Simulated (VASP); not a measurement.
# NaCl (Fm-3m) in VASP: G0W0 quasiparticle levels with PBE

Aim: the G0W0 quasiparticle levels of NaCl with PBE.

All numbers are computed with VASP 6.6.1; they aren't measurements. Logs are shortened: lines on timing, memory, paths and dates and some standing lists are left out, and cuts for length are marked.

**1. The cell of the first run**

Symmetry: Fm-3m, No. 225, cubic system. The conventional cell has a = 5.605 Å, b = 5.605 Å, c = 5.605 Å, α = 90.00°, β = 90.00°, γ = 90.00°. Na (site symmetry m-3m) has 6 Cl at 2.80 Å within 3.7 Å. Within 3.7 Å of Cl (site symmetry m-3m) lie 6 Na at 2.80 Å.

**2. G0W0 quasiparticle levels, PBE**

Input file POSCAR:

```
NaCl
1.0
    0.0000000000      2.8026987877      2.8026987877
    2.8026987877      0.0000000000      2.8026987877
    2.8026987877      2.8026987877      0.0000000000
Na Cl
1 1
Direct
    0.0000000000      0.0000000000      0.0000000000
    0.5000000000      0.5000000000      0.5000000000
```

Input file INCAR.step1:

```
SYSTEM = NaCl
PREC = Accurate ; ENCUT = 500
EDIFF = 1E-8 ; ISMEAR = 0
SIGMA = 0.01 ; LREAL = .False.
LASPH = .True. ; NELM = 80
ALGO = Normal ; LWAVE = .True.
LCHARG = .False. ; GGA = PE
```

Input file INCAR.step2:

```
SYSTEM = NaCl
PREC = Accurate ; ENCUT = 500
EDIFF = 1E-8 ; ISMEAR = 0
SIGMA = 0.01 ; LREAL = .False.
LASPH = .True. ; NELM = 1
ALGO = Exact ; LWAVE = .True.
LCHARG = .False. ; GGA = PE
NBANDS = 79 ; LOPTICS = .True.
ISTART = 1
```

Input file INCAR.step3:

```
SYSTEM = NaCl
PREC = Accurate ; ENCUT = 500
EDIFF = 1E-8 ; ISMEAR = 0
SIGMA = 0.01 ; LREAL = .False.
LASPH = .True. ; ALGO = EVGW0
LWAVE = .False. ; LCHARG = .False.
GGA = PE ; NELMGW = 1
NBANDS = 79 ; ENCUTGW = 80.0
NOMEGA = 96 ; PRECFOCK = Fast
ISTART = 1 ; NBANDSGW = 16
OMEGAMAX = 30
```

Input file KPOINTS:

```
Automatic mesh
0
Gamma
  4 4 4
  0 0 0
```

Potentials or basis: VASP PAW PBE potentials, release 64 (Na_sv_GW, Cl_GW).

Launch:

```sh
cat potpaw_PBE.64/Na_sv_GW/POTCAR potpaw_PBE.64/Cl_GW/POTCAR > POTCAR
cp INCAR.step1 INCAR
mpirun -np 1 vasp_std > vasp.out
cp INCAR.step2 INCAR
mpirun -np 1 vasp_std > vasp.out
cp INCAR.step3 INCAR
mpirun -np 1 vasp_std > vasp.out
```

OUTCAR:

```text
SYSTEM = NaCl
   PREC = Accurate
   ENCUT = 500
   EDIFF = 1E-8
   ISMEAR = 0
   LREAL = .False.
   LASPH = .True.
   GGA = PE
   NELMGW = 1
   ENCUTGW = 80.0
   PRECFOCK = Fast
   ISTART = 1

 ion  position               nearest neighbor table
   1  0.000  0.000  0.000-
   2  0.500  0.500  0.500-

  LATTYP: Found a face centered cubic cell.
 ALAT       =     5.6053975754

  Lattice vectors:

 A1 = (   0.0000000000,   2.8026987877,   2.8026987877)
 A2 = (   2.8026987877,   0.0000000000,   2.8026987877)
 A3 = (   2.8026987877,   2.8026987877,   0.0000000000)

Analysis of symmetry for initial positions (statically):
=====================================================================
 Subroutine PRICEL returns:
 Original cell was already a primitive cell.

 Routine SETGRP: Setting up the symmetry group for a
 face centered cubic supercell.

 Subroutine GETGRP returns: Found 48 space group operations
 (whereof 48 operations were pure point group operations)
 out of a pool of 48 trial point group operations.

The static configuration has the point symmetry O_h .

Analysis of symmetry for dynamics (positions and initial velocities):
=====================================================================
 Subroutine PRICEL returns:
 Original cell was already a primitive cell.

 Routine SETGRP: Setting up the symmetry group for a
 face centered cubic supercell.

 Subroutine GETGRP returns: Found 48 space group operations
 (whereof 48 operations were pure point group operations)
 out of a pool of 48 trial point group operations.

The dynamic configuration has the point symmetry O_h .

 Subroutine INISYM returns: Found 48 space group operations
 (whereof 48 operations are pure point group operations),
 and found     1 'primitive' translations

----------------------------------------------------------------------------------------

                                     Primitive cell

  volume of cell :      44.0311

  direct lattice vectors                    reciprocal lattice vectors
     0.000000000  2.802698788  2.802698788    -0.178399478  0.178399478  0.178399478
     2.802698788  0.000000000  2.802698788     0.178399478 -0.178399478  0.178399478
     2.802698788  2.802698788  0.000000000     0.178399478  0.178399478 -0.178399478

  length of vectors
     3.963614637  3.963614637  3.963614637     0.308996959  0.308996959  0.308996959

  position of ions in fractional coordinates (direct lattice)
     0.000000000  0.000000000  0.000000000
     0.500000000  0.500000000  0.500000000

  ion indices of the primitive-cell ions
   primitive index   ion index
                 1           1
                 2           2

----------------------------------------------------------------------------------------

 KPOINTS: Automatic mesh

Automatic generation of k-mesh.
 Grid dimensions read from file:
 generate k-points for:    4    4    4

 Generating k-lattice:

  Cartesian coordinates                     Fractional coordinates (reciprocal lattice)
    -0.044599869  0.044599869  0.044599869     0.250000000  0.000000000  0.000000000
     0.044599869 -0.044599869  0.044599869     0.000000000  0.250000000  0.000000000
     0.044599869  0.044599869 -0.044599869     0.000000000  0.000000000  0.250000000

  Length of vectors
     0.077249240  0.077249240  0.077249240

  Shift w.r.t. Gamma in fractional coordinates (k-lattice)
     0.000000000  0.000000000  0.000000000

 Subroutine IBZKPT returns following result:
 ===========================================

 Found      8 irreducible k-points:

 Following reciprocal coordinates:
            Coordinates               Weight
  0.000000  0.000000  0.000000      1.000000
  0.250000  0.000000  0.000000      8.000000
  0.500000  0.000000  0.000000      4.000000
  0.250000  0.250000  0.000000      6.000000
  0.500000  0.250000  0.000000     24.000000
 -0.250000  0.250000  0.000000     12.000000
  0.500000  0.500000  0.000000      3.000000
 -0.250000  0.500000  0.250000      6.000000
   k-points           NKPTS =      8   k-points in BZ     NKDIM =     64   number of bands    NBANDS=     79
   number of dos      NEDOS =    301   number of ions     NIONS =      2
   total plane-waves  NPLWV =  27000
   dimension x,y,z NGX =    30 NGY =   30 NGZ =   30
   dimension x,y,z NGXF=    60 NGYF=   60 NGZF=   60
   ions per type =               1   1
   NGX,Y,Z   is equivalent  to a cutoff of  12.58, 12.58, 12.58 a.u.
   NGXF,Y,Z  is equivalent  to a cutoff of  25.17, 25.17, 25.17 a.u.
 SYSTEM =  NaCl
   PREC   = accura    normal or accurate (medium, high low for compatibility)
   ISTART =      1    job   : 0-new  1-cont  2-samecut
   ICHARG =      0    charge: 1-file 2-atom 10-const
   ISPIN  =      1    spin polarized calculation?
   LNONCOLLINEAR =      F non collinear calculations
   LSORBIT =      F    spin-orbit coupling
   LASPH  =      T    aspherical Exc in radial PAW
   ENCUT  =  500.0 eV  36.75 Ry    6.06 a.u.   7.23  7.23  7.23*2*pi/ulx,y,z
   NELM   =     60;   NELMIN=  2; NELMDL=  0     # of ELM steps
   EDIFF  = 0.1E-07   stopping-criterion for ELM
   LREAL  =      F    real-space projection
   EDIFFG = 0.1E-06   stopping-criterion for IOM
   NSW    =      0    number of steps for IOM
   IBRION =     -1    ionic relax: 0-MD 1-quasi-New 2-CG
   NFREE  =      0    steps in history (QN), initial steepest desc. (CG)
   ISIF   =      0    stress and relaxation
   ISYM   =      3    0-nonsym 1-usesym 2-fastsym
   POTIM  = 0.5000    time-step for ionic-motion
   TEBEG  =    0.0;   TEEND  =   0.0 temperature during run
   PSTRESS=    0.0 pullay stress
   NELECT =      16.0000    total number of electrons
   NUPDOWN=      -1.0000    fix difference up-down
   EMIN   =  10.00;   EMAX   =-10.00  energy-range for DOS
   EFERMI =   0.00;   METHOD = LEGACY
   ISMEAR =     0;   SIGMA  =   0.01  broadening in eV -4-tet -1-fermi 0-gaus
   EFERMI_NEDOS =   21; number of points for ismear=-14 and -15
   IALGO  =     38    algorithm
   IMIX   =      4    mixing-type and parameters
     AMIX     =   0.40;   BMIX     =  1.00
     AMIX_MAG =   1.60;   BMIX_MAG =  1.00
  volume/ion in A,a.u.               =      22.02       148.57
  Fermi-wavevector in a.u.,A,eV,Ry     =   1.168230  2.207635 18.568709  1.364762
  Thomas-Fermi vector in A             =   2.304720
   LORBIT       =      0    0 simple, 1 ext, 2 COOP (PROOUT), +10 PAW based schemes
   GGA     = PE    functional components
   LHFCALC =     T    Hartree Fock is set to
   PRECFOCK=fast      Normal, Fast or Accurate (Low or Medium for compatibility)
   ENCUT4O =  -1.0   cutoff for four orbital integrals eV
   NKREDX  =     1    reduce k-point grid by
   NKREDY  =     1    reduce k-point grid by
   NKREDZ  =     1    reduce k-point grid by
   AEXX    =    1.0000 exact exchange contribution
   HFSCREEN=    0.0000 screening length (either q_TF or 0.3 A-1)
   HFSCREENC=   0.0000 screening length for correlation (either q_TF or 0.3 A-1)
   ENCUTFOCK=  -1.0 apply spherical cutoff to Coloumb kernel
   IVDW    =     0    specifies the selected vdW correction
   LEPSILON=     F    determine dielectric tensor
   LRPA    =     F    only Hartree local field effects (RPA)
   LRPAFORCE           =     F    calculate RPA forces
   ENCUTGW             =  80.0    cutoff for response function in eV
   ENCUTGWSOFT         =  64.0    soft cutoff for Coulomb kernel in GW response function in eV
   ENCUTLF             =  -1.0    cutoff for local field effects
   NELMGW              =     1    number of iterations in solving QP/BSE equation
   NELMHF              =     1    number of iterations in the inner HF iteration
   NKREDLFX            =     1    NKREDLFY  =   1   NKREDLFZ  =   1
 non-spin polarized calculation
 Gauss-broadening in eV      SIGMA  =   0.01
  energy-cutoff  :      500.00
  volume of cell :       44.03
 maximum number of plane-waves:      1139
 NGX is ok and might be reduce to    30
  NGX = 16; NGY = 16; NGZ = 16
   NGX = 15   NGY = 15   NGZ = 15
 maximum number of plane-waves:        76
 NGX is ok and might be reduce to    14

 QP shifts <psi_nk| G(iteration)W_0 |psi_nk>: iteration 1
 for sc-GW calculations column KS-energies equals QP-energies in previous step
 and V_xc(KS)=  KS-energies - (<T + V_ion + V_H > + <T+V_H+V_ion>^1  + <V_x>^1)

 k-point   1 :       0.0000    0.0000    0.0000
  band No.  KS-energies  QP-energies   sigma(KS)   V_xc(KS)     V^pw_x(r,r')   Z            occupation Imag(sigma)

      1     -49.6776     -60.6738     -43.1248     -29.2757     -49.1358       0.7940       2.0000       0.3450
      2     -21.6140     -28.2737     -36.4166     -28.3192     -41.3602       0.8225       2.0000       0.0957
      3     -21.6140     -28.2737     -36.4166     -28.3192     -41.3602       0.8225       2.0000       0.0957
      4     -21.6140     -28.2737     -36.4166     -28.3192     -41.3602       0.8225       2.0000       0.0957
      5     -13.5287     -14.5739     -16.4478     -14.9605     -24.2385       0.7027       2.0000       1.3573
      6      -0.8287      -2.5078     -16.6450     -14.5494     -18.9195       0.8012       2.0000       0.0683
[... 8 lines left out ...]
     15      14.1469      14.4714      -4.8646      -5.2742      -0.9558       0.7922       0.0000      -0.2044
     16      16.4784      17.5938      -7.3333      -8.7267      -3.1167       0.8005       0.0000      -0.2702

 k-point   2 :       0.2500    0.0000    0.0000
  band No.  KS-energies  QP-energies   sigma(KS)   V_xc(KS)     V^pw_x(r,r')   Z            occupation Imag(sigma)

      1     -49.6770     -60.6900     -43.1257     -29.2769     -49.1367       0.7952       2.0000       0.3450
      2     -21.6296     -28.2424     -36.3432     -28.2566     -41.2958       0.8177       2.0000       0.1075
      3     -21.6149     -28.2716     -36.4122     -28.3160     -41.3555       0.8222       2.0000       0.0957
      4     -21.6149     -28.2716     -36.4122     -28.3160     -41.3555       0.8222       2.0000       0.0957
      5     -13.3575     -14.3794     -16.6655     -15.1998     -24.4206       0.6973       2.0000       1.2969
      6      -1.9540      -3.8237     -15.4394     -13.0854     -17.7254       0.7942       2.0000       0.0780
[... 8 lines left out ...]
     15      14.9641      15.9251      -6.5009      -7.7046      -2.4382       0.7983       0.0000      -0.2243
     16      18.1178      19.1369      -6.5487      -7.7745      -2.2546       0.8314       0.0000      -0.5021

 k-point   3 :       0.5000    0.0000    0.0000
  band No.  KS-energies  QP-energies   sigma(KS)   V_xc(KS)     V^pw_x(r,r')   Z            occupation Imag(sigma)

      1     -49.6765     -60.7173     -43.1261     -29.2780     -49.1372       0.7973       2.0000       0.3450
      2     -21.6453     -28.2315     -36.2685     -28.1960     -41.2296       0.8159       2.0000       0.1190
      3     -21.6159     -28.2666     -36.4079     -28.3128     -41.3508       0.8216       2.0000       0.0957
      4     -21.6159     -28.2666     -36.4079     -28.3128     -41.3508       0.8216       2.0000       0.0957
      5     -13.1756     -14.1776     -16.9015     -15.4649     -24.6237       0.6974       2.0000       1.2332
      6      -2.8050      -4.8376     -14.8735     -12.2974     -17.2866       0.7890       2.0000       0.0932
[... 8 lines left out ...]
     15      15.0521      17.1067      -8.9186     -11.4855      -4.9738       0.8004       0.0000      -0.1589
     16      16.5593      17.3683      -6.2511      -7.2564      -2.0010       0.8047       0.0000      -0.3495

 k-point   4 :       0.2500    0.2500    0.0000
  band No.  KS-energies  QP-energies   sigma(KS)   V_xc(KS)     V^pw_x(r,r')   Z            occupation Imag(sigma)

      1     -49.6769     -60.6999     -43.1258     -29.2772     -49.1368       0.7960       2.0000       0.3448
      2     -21.6269     -28.2450     -36.3562     -28.2683     -41.3053       0.8183       2.0000       0.1038
      3     -21.6181     -28.2620     -36.4024     -28.3052     -41.3452       0.8205       2.0000       0.0961
      4     -21.6181     -28.2620     -36.4024     -28.3052     -41.3452       0.8205       2.0000       0.0961
      5     -13.3165     -14.3308     -16.6817     -15.2317     -24.4334       0.6995       2.0000       1.2846
      6      -1.9219      -3.7914     -15.4565     -13.1039     -17.7442       0.7946       2.0000       0.0775
[... 8 lines left out ...]
     15      17.9273      19.3637      -7.8730      -9.6552      -3.5175       0.8060       0.0000      -0.3877
     16      17.9273      19.3637      -7.8730      -9.6552      -3.5175       0.8060       0.0000      -0.3877
[... 24 lines left out ...]
      1     -49.6766     -60.7095     -43.1264     -29.2780     -49.1375       0.7967       2.0000       0.3448
      2     -21.6357     -28.2434     -36.3166     -28.2343     -41.2715       0.8176       2.0000       0.1112
      3     -21.6234     -28.2471     -36.3838     -28.2870     -41.3258       0.8181       2.0000       0.0969
      4     -21.6161     -28.2620     -36.4061     -28.3126     -41.3489       0.8211       2.0000       0.0956
      5     -13.1956     -14.1971     -16.8376     -15.4064     -24.5668       0.6998       2.0000       1.2447
      6      -2.3211      -4.2683     -15.1955     -12.7395     -17.5397       0.7928       2.0000       0.0843
[... 8 lines left out ...]
     15      15.5444      17.5420      -8.9553     -11.4726      -4.8636       0.7936       0.0000      -0.1953
     16      17.6862      18.7616      -6.9411      -8.2590      -2.6954       0.8160       0.0000      -0.3966

 k-point   7 :       0.5000    0.5000    0.0000
  band No.  KS-energies  QP-energies   sigma(KS)   V_xc(KS)     V^pw_x(r,r')   Z            occupation Imag(sigma)

      1     -49.6762     -60.7674     -43.1258     -29.2787     -49.1370       0.8010       2.0000       0.3444
      2     -21.6354     -28.2473     -36.3387     -28.2459     -41.2787       0.8170       2.0000       0.0982
      3     -21.6223     -28.2552     -36.3871     -28.2909     -41.3290       0.8193       2.0000       0.0963
      4     -21.6223     -28.2552     -36.3871     -28.2909     -41.3290       0.8193       2.0000       0.0963
      5     -13.1272     -14.0971     -16.8118     -15.4236     -24.5432       0.6987       2.0000       1.2222
      6      -2.5356      -4.5617     -15.2636     -12.6969     -17.6902       0.7893       2.0000       0.0887
[... 8 lines left out ...]
     15      15.8354      17.9531      -9.0909     -11.7515      -5.0004       0.7959       0.0000      -0.1977
     16      15.8354      17.9531      -9.0909     -11.7515      -5.0004       0.7959       0.0000      -0.1977

 k-point   8 :      -0.2500    0.5000    0.2500
  band No.  KS-energies  QP-energies   sigma(KS)   V_xc(KS)     V^pw_x(r,r')   Z            occupation Imag(sigma)

      1     -49.6763     -60.7622     -43.1263     -29.2786     -49.1374       0.8006       2.0000       0.3446
      2     -21.6289     -28.2456     -36.3630     -28.2685     -41.3041       0.8174       2.0000       0.0974
      3     -21.6289     -28.2456     -36.3630     -28.2685     -41.3041       0.8174       2.0000       0.0974
      4     -21.6248     -28.2392     -36.3653     -28.2780     -41.3138       0.8179       2.0000       0.1028
      5     -13.1090     -14.0934     -16.8733     -15.4773     -24.5964       0.7052       2.0000       1.2193
      6      -2.0499      -3.9852     -15.5854     -13.1469     -17.9506       0.7937       2.0000       0.0808
[... 8 lines left out ...]
     15      15.3794      17.0922      -8.0947     -10.2238      -4.0289       0.8045       0.0000      -0.2106
     16      15.8845      18.0293      -9.1748     -11.8718      -5.0696       0.7953       0.0000      -0.2004
```

Run time: 2 min. Hardware: 1 thread of Intel Xeon Platinum 8259CL at 2.50GHz (Skylake/Cascade Lake), shared host; peak memory 0.38 GiB.

Results:

| Property | Result |
| --- | --- |
| Quasiparticle gap | 7.82 eV |
| Least direct quasiparticle gap | 7.82 eV |
| Band gap of the starting levels on the mesh | 5.19 eV |
| Least direct gap of the starting levels on the mesh | 5.19 eV |

Caveat: the k points lie up to 0.49 Å⁻¹ apart; bands, screening cutoff and mesh are small and nothing is extrapolated, so the quasiparticle values aren't converged.
